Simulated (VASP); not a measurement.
Calculation: SCAN meta-GGA, VASP's PBE PAW potentials (set 64) (plane waves; VASP 6.6.1).

The input files of a VASP run:

### INCAR
```
ALGO=Normal
EDIFF=1E-6
EDIFFG=-0.02
ENCUT=520
IBRION=2
ISIF=3
ISMEAR=0
LASPH=.True.
LCHARG=.False.
LMAXMIX=4
LMIXTAU=.True.
LREAL=.False.
LWAVE=.False.
METAGGA=SCAN
NELM=100
NSW=60
PREC=Accurate
SIGMA=0.05
SYSTEM=ZrS2
```

**POSCAR**
```
ZrS2
1.0
  1.8459955879  -3.1973581716   0.0000000000
  1.8459955879   3.1973581716   0.0000000000
  0.0000000000   0.0000000000   5.9973795440
Zr S
1 2
Cart
  1.8459955879   3.1973581716   0.0000000000
  1.8459955879   1.0657881888   1.4311656846
  1.8459955879  -1.0657881888   4.5662138594
```

KPOINTS:
```
kpoints
0
Gamma
 6 6 4
0 0 0
```

POTCAR, in this order: Zr_sv S (PBE.64 set). Program: vasp_std.

The resulting files:

File OSZICAR:
```
       N       E                     dE             d eps       ncg     rms          rms(c)
DAV:   1     0.138657492360E+03    0.13866E+03   -0.12330E+04   768   0.141E+03
DAV:   2    -0.552057378544E+02   -0.19386E+03   -0.19197E+03  1016   0.324E+02
DAV:   3    -0.657457987810E+02   -0.10540E+02   -0.10519E+02  1424   0.699E+01
DAV:   4    -0.659453547599E+02   -0.19956E+00   -0.19945E+00  1000   0.972E+00
DAV:   5    -0.659562725260E+02   -0.10918E-01   -0.10916E-01  1280   0.144E+00    0.186E+01
DAV:   6    -0.571041014113E+02    0.88522E+01   -0.81707E+00  1016   0.241E+01    0.980E+00
DAV:   7    -0.543577801336E+02    0.27463E+01   -0.40960E+00  1248   0.142E+01    0.279E+00
DAV:   8    -0.551909211201E+02   -0.83314E+00   -0.17191E+00  1008   0.893E+00    0.360E+00
DAV:   9    -0.561954656315E+02   -0.10045E+01   -0.50493E-01   816   0.729E+00    0.115E+00
DAV:  10    -0.552333141205E+02    0.96215E+00   -0.62211E-01   784   0.789E+00    0.569E-01
DAV:  11    -0.552926615986E+02   -0.59347E-01   -0.68648E-02   920   0.299E+00    0.301E-01
DAV:  12    -0.552870188173E+02    0.56428E-02   -0.87146E-03  1024   0.681E-01    0.169E-01
DAV:  13    -0.552856431255E+02    0.13757E-02   -0.25724E-02   808   0.166E+00    0.118E-01
DAV:  14    -0.552923802484E+02   -0.67371E-02   -0.26127E-03   824   0.618E-01    0.815E-02
DAV:  15    -0.552940435376E+02   -0.16633E-02   -0.16206E-03   856   0.450E-01    0.342E-02
DAV:  16    -0.552940185977E+02    0.24940E-04   -0.10386E-04   904   0.113E-01    0.257E-02
DAV:  17    -0.552941433093E+02   -0.12471E-03   -0.23034E-04   984   0.170E-01    0.246E-02
DAV:  18    -0.552941493362E+02   -0.60270E-05   -0.26044E-05  1024   0.530E-02    0.160E-02
DAV:  19    -0.552941484047E+02    0.93155E-06   -0.36014E-07   656   0.550E-03
   1 F= -.55294148E+02 E0= -.55294148E+02  d E =-.552941E+02
```

OUTCAR:
```
------------------------ aborting loop because EDIFF is reached ----------------------------------------
  FORCE on cell =-STRESS in cart. coord.  units (eV):
  Direction    XX          YY          ZZ          XY          YZ          ZX
  --------------------------------------------------------------------------------------
  Total       -0.0552301     -0.0552301      0.0272430      0.0000000      0.0000000      0.0000000
  in kB       -1.2498932     -1.2498932      0.6165276      0.0000000      0.0000000      0.0000000
  external PRESSURE =      -0.6277529 kB  Pullay stress =       0.0000000 kB
  volume of cell :       70.80
      direct lattice vectors                 reciprocal lattice vectors
     1.845995588 -3.197358172  0.000000000     0.270856552 -0.156379102  0.000000000
     1.845995588  3.197358172  0.000000000     0.270856552  0.156379102  0.000000000
     0.000000000  0.000000000  5.997379544     0.000000000  0.000000000  0.166739489
 POSITION                                       TOTAL-FORCE (eV/Angst)
 -----------------------------------------------------------------------------------
      0.00000      0.00000      0.00000        -0.000000      0.000000      0.000000
      1.84600      1.06579      1.43117         0.000000      0.000000      0.003969
      1.84600     -1.06579      4.56621         0.000000     -0.000000     -0.003969
 -----------------------------------------------------------------------------------
    total drift:                                0.000000     -0.000000      0.000000
  FREE ENERGIE OF THE ION-ELECTRON SYSTEM (eV)
  ---------------------------------------------------
  free  energy   TOTEN  =       -55.2941484047 eV

  energy  without entropy=      -55.2941484047  energy(sigma->0) =      -55.29414840

 reached required accuracy - stopping structural energy minimisation
```
(Selected blocks of OUTCAR.)

The compound is ZrS2 in the 1T layered structure. It was relaxed first. The start is the result of an earlier pass.
